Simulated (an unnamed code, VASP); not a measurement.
# GeH5CBr3N2 (CH(NH2)2GeBr3): VASP beside the unnamed code, part 2 of 2

Wanted: the spread between two codes on one cell, functional and k mesh. The cell is generated by rule, not measured, and may not be a known phase. The cell is taken from a series of runs on this material, whose earlier steps may have relaxed, scaled, displaced or heated it; both programs get it as it stands.

VASP 6.6.1 and the unnamed code.

So far. Step 2 (VASP: single point, HSE06): The run ends at a pressure of -0.45 GPa, with forces up to 0.45 eV/Å.

The structure was built from a prototype and need not be the compound's stable phase.

### 3. The unnamed code: single point, HSE06

Level of this step: the unnamed code beside VASP: Kohn-Sham DFT, plane waves, HSE06 (unnamed code).

The unnamed code runs on its PAW soft_1 files.

The same cell, functional and mesh now go to the unnamed code, which takes its cutoff from its data sets.

Contents of input.yaml:

```yaml
crystal:
  lattice:
    - [5.9391948117, -0.0595617958, 0.4977235936]
    - [-0.0595617958, 5.8618311573, 0.0555080471]
    - [0.4977235936, 0.0555080471, 5.9358539308]
  atoms:
    - { symbol: C, position: [-0.0282097529, 0.9336048226, 0.0277765727] }
    - { symbol: H, position: [-0.09429818, 0.7665189356, 0.0936635303] }
    - { symbol: "N", position: [0.8808375156, 0.027105022, 0.863711942] }
    - { symbol: "N", position: [0.1362153539, 0.0268250514, 0.118589968] }
    - { symbol: H, position: [0.7547376751, 0.9432008455, -0.2003769383] }
    - { symbol: H, position: [0.20025202, 0.9427904704, 0.244529105] }
    - { symbol: H, position: [0.9360708792, 0.1810852635, 0.7875393173] }
    - { symbol: H, position: [0.2124702223, 0.1808465556, 1.0635853828] }
    - { symbol: Ge, position: [0.4752761125, 0.5297811285, 0.5241445256] }
    - { symbol: Br, position: [0.4690200572, 0.5099244935, -0.048610243] }
    - { symbol: Br, position: [0.508229185, -0.0363100272, 0.4917525963] }
    - { symbol: Br, position: [0.0482669867, 0.50987784, 0.5307573537] }
kpoints:
  mp_grid: { grid: [4, 4, 4] }
  band_path:
    path: [[0.0, 0.0, 0.0], [0.5, 0.0, 0.0], [0.5, 0.5, 0.0], [0.5, 0.5, 0.5]]
    npoints: 1
hamiltonian:
  xc: hse06
  pseudopotentials: { kind: paw, paw: { folder: soft_1 } }
scf:
  occupations: { method: fixed }
  n_extra_bands: 8
output:
  eigenvalues: true
```

On the command line:

```bash
dft run input.yaml --threads 2 --pin off --max-ram 92160MiB --backend cuda --events-out ev --progress --plain --runs-dir out --devices 1 --max-vram 13GiB
```

Numbers of over 12 decimals in the logs are rounded to 6 here.

The program printed:

```text
scf.n_extra_bands = 8 over 27 filled bands (N_el = 54.0): the run solves 35 bands
GPUs: using 1 of 1 available (devices: 1).
Engine: dft, x86_64-unknown-linux-gnu
Pseudopotentials: kind: paw
Pseudopotential: C, paw, valence charge 4, recommended cutoff 420 eV (normal), soft_1/C.paw
Pseudopotential: H, paw, valence charge 1, recommended cutoff 420 eV (normal), soft_1/H.paw
Pseudopotential: N, paw, valence charge 5, recommended cutoff 420 eV (normal), soft_1/N.paw
Pseudopotential: Ge, paw, valence charge 14, recommended cutoff 420 eV (normal), soft_1/Ge.paw
Pseudopotential: Br, paw, valence charge 7, recommended cutoff 420 eV (normal), soft_1/Br.paw
Functional definition: HSE06
  parameter a = 0.25
  parameter omega = 0.11/bohr
  exchange = pbe_x - a*pbe_x_sr(omega) + a*exact_x_sr(omega)
  correlation = pbe_c
davidson cushion auto → on  (no smearing: the cushion is to keep the highest requested band from converging to the state above it; pin scf.eigensolver.cushion to override)
device memory: the entry about to start is reckoned to put 1.6 GiB on a device that reports 58.7 GiB free (of which the cap on the GPU budget leaves the run 13.0 GiB)
GPU FFT provider: cuFFT
GPU libraries: cuBLAS 13.8.2, cuFFT 12.4.0, cuSOLVER 12.3.4
Crystal: 12 atoms, lattice volume = 205.159 Å³
Basis set: ecut = 420 eV, 3999 PW (Γ)
Bands: 35, of which v1, the nominal top of the filled ones, is band 27 counted from 1 (26 counted from 0)
Symmetry: 1 space group operations
Space group: P1 (ITA 1), of the structure as read, at distance tolerance 5.9e-5 Å
k-points: 36 of 64 (time reversal used)
Non-local potential: C, projectors of the file, l = 0: 2, l = 1: 2, l = 2: 1
Non-local potential: H, projectors of the file, l = 0: 2, l = 1: 1
Non-local potential: N, projectors of the file, l = 0: 2, l = 1: 2, l = 2: 1
Non-local potential: Ge, projectors of the file, l = 0: 2, l = 1: 2, l = 2: 3, l = 3: 1
Non-local potential: Br, projectors of the file, l = 0: 2, l = 1: 2, l = 2: 2
PAW form: soft (Blöchl's): semilocal exchange-correlation on the pseudo side does not see the compensation charge
PAW frozen core: C, regenerated for the run's functional, and the local potential with it (the file was generated under x = pbe(κ = 0.804, μ = 0.219515), c = pbe(β = 0.066725))
PAW frozen core: N, regenerated for the run's functional, and the local potential with it (the file was generated under x = pbe(κ = 0.804, μ = 0.219515), c = pbe(β = 0.066725))
PAW frozen core: Ge, regenerated for the run's functional, and the local potential with it (the file was generated under x = pbe(κ = 0.804, μ = 0.219515), c = pbe(β = 0.066725))
PAW frozen core: Br, regenerated for the run's functional, and the local potential with it (the file was generated under x = pbe(κ = 0.804, μ = 0.219515), c = pbe(β = 0.066725))
PAW one-centre angular grid: C, 110 points (default); XC on 64 Gauss nodes
PAW one-centre angular grid: H, 110 points (default); XC on 64 Gauss nodes
PAW one-centre angular grid: N, 110 points (default); XC on 64 Gauss nodes
PAW one-centre angular grid: Ge, 590 points (default); XC on 64 Gauss nodes
PAW one-centre angular grid: Br, 110 points (default); XC on 64 Gauss nodes
Initial density: superposition of atomic densities (chi_scale 0.1, normalization cell), built separately for each of the 2 bonded fragments (scf.initial_density.interfragment_charge_transfer: auto; true builds it for the cell as a whole; a typed value also counts as a typed key of the start: scf.initial_density.chi_scale says what that changes, if anything)
Initial wavefunctions: pseudopotential atomic-orbital guess
GPU buffer pool allocated for 64000 grid points (all kernels)
GPU transforms: local potential and band sums: pruned to the plane-wave sphere, on 40×40×40
Functional: x = pbe(κ = 0.804, μ = 0.219515), c = pbe(β = 0.066725), warm-up for x = pbe(κ = 0.804, μ = 0.219515) + 0.25 (exact − pbe) at short range (hse, ω = 0.207870 Å⁻¹), c = pbe(β = 0.066725); HSE06 as pw.x's `hse` composes it (authors' and Libxc's form: `xc: wpbeh`)
SCF iter   1: F=—  HF=-13750.799112 eV  |F-HF|=—  |Δ(HF+E_count)|=         —  Δρ=7.16e-2  dr2=9.48e0  ethr=1.00e-1  ⟨swp⟩=5.4  Hψ=3990  notcnv=0
preconditioner: auto → none  [insulator: Δε(μ)=2.153 eV  Ē_g=11.163 eV  n_scr=32 (ndim 8)  ℏωp=16.4 eV  f_vac=0.035]
SCF iter   2: F=—  HF=-13748.187500 eV  |F-HF|=—  |Δ(HF+E_count)|=    2.61e0  Δρ=3.22e-2  dr2=1.22e0  ethr=1.76e-2  ⟨swp⟩=4.7  Hψ=3517  notcnv=0  defer=17
SCF iter   3: F=—  HF=-13747.949207 eV  |F-HF|=—  |Δ(HF+E_count)|=   2.38e-1  Δρ=1.39e-2  dr2=2.07e-1  ethr=2.26e-3  ⟨swp⟩=4.3  Hψ=3524  notcnv=0  defer=14
SCF iter   4: F=—  HF=-13747.941982 eV  |F-HF|=—  |Δ(HF+E_count)|=   7.23e-3  Δρ=6.01e-3  dr2=5.64e-2  ethr=3.84e-4  ⟨swp⟩=3.6  Hψ=3138  notcnv=0  defer=4
iter 5 solved again at ethr=4.79e-6 eV; its pass at ethr=1.04e-4 eV (dr2=2.59e-3 eV) is discarded
SCF iter   5: F=—  HF=-13747.932035 eV  |F-HF|=—  |Δ(HF+E_count)|=   9.95e-3  Δρ=1.45e-3  dr2=2.62e-3  ethr=4.79e-6  ⟨swp⟩=3.7  Hψ=6340  notcnv=0  defer=4
SCF iter   6: F=-13747.932253 eV  HF=-13747.932219 eV  |F-HF|=3.42e-5  |Δ(HF+E_count)|=   1.84e-4  Δρ=2.97e-4  dr2=1.07e-4  ethr=4.79e-6  ⟨swp⟩=3.1  Hψ=2928  notcnv=0  defer=1
SCF 1 stopped early in 6 iterations: F = -13747.932253 eV  dr2 = 1.07e-4
  greatest PAW one-centre occupation: 0.998 electrons in one spin orbital (limit 2), on the Ge atom at site 8 (counted from 0), in its partial waves of l = 2
device memory: the entry about to start is reckoned to put 2.2 GiB (of the 2.3 GiB reckoned in all, the device holds 0.2 GiB already) on a device that reports 58.3 GiB free (of which the cap on the GPU budget leaves the run 12.9 GiB)
GPU FFT provider: cuFFT
GPU libraries: cuBLAS 13.8.2, cuFFT 12.4.0, cuSOLVER 12.3.4
Initial density: handed on by an earlier stage of this run
Initial wavefunctions: those handed on with the density
GPU buffer pool allocated for 64000 grid points (all kernels)
GPU transforms: local potential and band sums: pruned to the plane-wave sphere, on 40×40×40
Functional: x = pbe(κ = 0.804, μ = 0.219515) + 0.25 (exact − pbe) at short range (hse, ω = 0.207870 Å⁻¹), c = pbe(β = 0.066725); HSE06 as pw.x's `hse` composes it (authors' and Libxc's form: `xc: wpbeh`)
Exchange kernel: α = 0.2500, screened, ω = 0.2079 Å⁻¹, Wigner–Seitz truncation, v(0) = 1046.7437 eV·Å³, q-mesh 4×4×4, nearest image of the exchange supercell L = 23.45 Å, pair-density grid 30×30×30, without the augmentation charges, whose exchange is taken in its separable form by FFT convolution over the k-point mesh (sized by the pseudopotential files, 40×40×40 at the most), smooth part of the exact exchange by density-matrix convolution in up to 10.74 GiB of GPU memory as planned if the GPU has room (build and FFT work areas not counted)
Frozen-core exchange: fock
SCF iter   1: F=—  HF=-13754.288519 eV  |F-HF|=—  |Δ(HF+E_count)|=         —  Δρ=5.58e-3  dr2=5.40e-2  ethr=1.99e-6  ⟨swp⟩=9.3  Hψ=7043  notcnv=0
preconditioner: auto → none  [insulator: Δε(μ)=2.862 eV  Ē_g=12.707 eV  n_scr=32 (ndim 8)  ℏωp=16.4 eV  f_vac=0.077]
SCF iter   2: F=—  HF=-13754.262587 eV  |F-HF|=—  |Δ(HF+E_count)|=   2.59e-2  Δρ=1.61e-3  dr2=4.38e-3  ethr=1.99e-6  ⟨swp⟩=5.0  Hψ=5066  notcnv=0
SCF iter   3: F=—  HF=-13754.278513 eV  |F-HF|=—  |Δ(HF+E_count)|=   1.59e-2  Δρ=1.13e-3  dr2=1.89e-3  ethr=1.99e-6  ⟨swp⟩=4.9  Hψ=4580  notcnv=0
SCF iter   4: F=—  HF=-13754.277873 eV  |F-HF|=—  |Δ(HF+E_count)|=   6.40e-4  Δρ=2.87e-4  dr2=1.08e-4  ethr=1.99e-6  ⟨swp⟩=3.0  Hψ=3463  notcnv=0
SCF iter   5: F=—  HF=-13754.278123 eV  |F-HF|=—  |Δ(HF+E_count)|=   2.51e-4  Δρ=1.69e-4  dr2=6.80e-5  ethr=1.28e-7  ⟨swp⟩=5.2  Hψ=3978  notcnv=0  defer=2
SCF iter   6: F=-13754.278103 eV  HF=-13754.278106 eV  |F-HF|=3.46e-6  |Δ(HF+E_count)|=   1.71e-5  Δρ=3.95e-5  dr2=8.70e-6  ethr=1.17e-7  ⟨swp⟩=3.0  Hψ=3651  notcnv=0
SCF 2 stopped early in 6 iterations: F = -13754.278103 eV  dr2 = 8.70e-6
hybrid outer 1: dexx = +1.792e-2 eV, tail = 7.89e-5 eV
GPU FFT provider: cuFFT
GPU libraries: cuBLAS 13.8.2, cuFFT 12.4.0, cuSOLVER 12.3.4
GPU buffer pool allocated for 64000 grid points (all kernels)
GPU transforms: local potential and band sums: pruned to the plane-wave sphere, on 40×40×40
Exchange kernel: α = 0.2500, screened, ω = 0.2079 Å⁻¹, Wigner–Seitz truncation, v(0) = 1046.7437 eV·Å³, q-mesh 4×4×4, nearest image of the exchange supercell L = 23.45 Å, pair-density grid 30×30×30, without the augmentation charges, whose exchange is taken in its separable form by FFT convolution over the k-point mesh (sized by the pseudopotential files, 40×40×40 at the most), smooth part of the exact exchange by density-matrix convolution in up to 10.74 GiB of GPU memory as planned if the GPU has room (build and FFT work areas not counted)
Frozen-core exchange: fock
SCF iter   1: F=—  HF=-13754.278368 eV  |F-HF|=—  |Δ(HF+E_count)|=         —  Δρ=3.46e-5  dr2=1.85e-6  ethr=7.31e-7  ⟨swp⟩=4.7  Hψ=2930  notcnv=0
preconditioner: auto → none  [insulator: Δε(μ)=2.871 eV  Ē_g=12.695 eV  n_scr=32 (ndim 8)  ℏωp=16.4 eV  f_vac=0.082]
SCF iter   2: F=—  HF=-13754.278369 eV  |F-HF|=—  |Δ(HF+E_count)|=   1.24e-6  Δρ=2.05e-5  dr2=6.11e-7  ethr=3.04e-9  ⟨swp⟩=6.2  Hψ=4625  notcnv=0  defer=23
iter 3 solved again at ethr=5.94e-11 eV; its pass at ethr=9.65e-10 eV (dr2=3.20e-8 eV) is discarded
SCF iter   3: F=-13754.278369 eV  HF=-13754.278369 eV  |F-HF|=3.47e-9  |Δ(HF+E_count)|=   1.10e-7  Δρ=6.94e-6  dr2=3.83e-8  ethr=5.94e-11  ⟨swp⟩=2.6  Hψ=6015  notcnv=0
SCF 3 converged in 3 iterations: F = -13754.278369 eV  dr2 = 3.83e-8
hybrid outer 2: dexx = +1.219e-6 eV, tail = 1.20e-7 eV, Δε = 2.76e-3 eV (about 1.34e-4 eV left of the loop's levels)
the search or the solves at the SCF's close seem to have found levels that the self-consistency loop had missed (the run counts 2). By its estimate they hold under 1e-12 electrons; where the run keeps them, the occupations were computed again with them
device memory: the entry about to start is reckoned to put 0.8 GiB on a device that reports 48.0 GiB free (of which the cap on the GPU budget leaves the run 13.0 GiB)
NSCF: frozen V_eff on 4 k-points
hybrid SCF converged: 2 outer / 9 inner (+6 warm-up), last move |dexx| = 1.22e-6 eV, tail = 1.20e-7 eV
Stability not checked: this state was not tested for a lower state beside it, because the functional holds exact exchange (a hybrid, or Hartree-Fock), whose exchange loop this test does not read (fock_operator; see scf.lower_state_search)
Free energy (F): -13754.278370 eV
Frozen-core exchange: fock
Harris-Foulkes:  -13754.278370 eV  (|F-HF|=3.47e-9)
Internal energy: -13754.278370 eV  (E = F + TS)
E sigma→0 (E₀):  -13754.278370 eV
Fermi energy:    1.560820 eV
--- Per-component energies (eV) ---
  E_band       = -545.519071
  E_kinetic    = 898.160309
  E_local      = -4554.632564  (includes V_loc(G=0)·N_el)
  E_nonlocal   = 458.985352
  E_hartree    = 1872.454283
  E_xc         = -693.400041
  E_vxc        = -522.585682  (∫ρ·V_xc dr)
  E_exx        = -139.053407  (= α·E_x^exact, valence–valence)
  E_paw        = -9348.566213  (= ΣΔE_a)
  E_vpaw       = -292.244577  (= ΣTr[D̂ρ^β])
  E_aug_tail   = -0.003189  (compensation charges beyond the density's cutoff)
  E_ewald      = -2246.706356
  E_core_change = -1.516543  (= ΣΔE_core)
  E_smearing   = -0.000000  (= −TS)
  E_closure    = -0.000000  (closes the sum)
  Σ components = -13754.278370   (vs F -13754.278370, Δ=0.00e0)
--- Band table (eV; the first three rows and the last of 36) ---
  k-point 0: bands = [... 23 lower, -0.5506, -0.3936, -0.3691, 0.1502, 5.9592, 6.7400, 7.5098, 7.8683, ... 4 higher]
  k-point 1: bands = [... 23 lower, -0.5620, -0.4639, -0.3323, 0.1846, 5.9924, 6.2907, 7.1770, 7.6228, ... 4 higher]
  k-point 2: bands = [... 23 lower, -0.5250, -0.4435, -0.2948, 0.3258, 5.0856, 6.0148, 7.4996, 7.5888, ... 4 higher]
  k-point 35: bands = [... 23 lower, -0.1645, -0.0502, -0.0452, 1.5608, 4.4316, 4.5247, 4.6825, 6.0027, ... 4 higher]
```

Elapsed: 51 s, on 1 × NVIDIA H100 80GB HBM3 (shared by up to 6 runs) with 2 threads of AMD EPYC 7R13 (Zen 3), shared host; peak memory 1.8 GiB.

In the SCF lines HF is the Harris–Foulkes energy and dr2 the Hartree energy of the density residual, in eV; the loop may stop once dr2 is under the threshold and the program's other checks hold. Hψ counts applications of the Hamiltonian.

### 4. Side by side

Known differences besides the potentials themselves: exact exchange at q = 0 is treated differently, which shows on coarse meshes; VASP keeps PBE cores, the unnamed code makes them for the functional; fixed occupations in the unnamed code, narrow Gaussian smearing in VASP; the cutoff is 420 eV in the unnamed code and 520 eV in VASP; VASP takes a coarser grid for exact exchange (PRECFOCK = Fast). Total energies have different zeros and are not compared.

Both answers:

```
              quantity  unnamed  VASP  difference
gap on the k mesh (eV)   2.871  2.850      +0.020
```

A gap on the mesh is an upper bound, since the band edges may lie between its points.

### 5. Outcome

```yaml
difference_in_gap_on_the_k_mesh_single_point_hse06: 0.020 eV
```

The difference in gap on the k mesh is 0.020 eV (single point, HSE06), within the 0.08 eV picked in this series as the mark of a large difference. How closely two codes agree says nothing of how well the functional describes the real material.

[Lines on the potential files, build, host, timing and source positions are cut from VASP's logs without a mark.]

[Logs are printed without paths, hosts, clocks, repeated set-up lines and the standing remarks that a program may print on its own settings, such as how far it seeks lower states.]

[Hosts, paths, dates, database ids (printed as entryN), source tags and the programs' standing remarks are cut or masked in the printed files.]

[VASP runs that did not converge can be left out without a line of their own.]
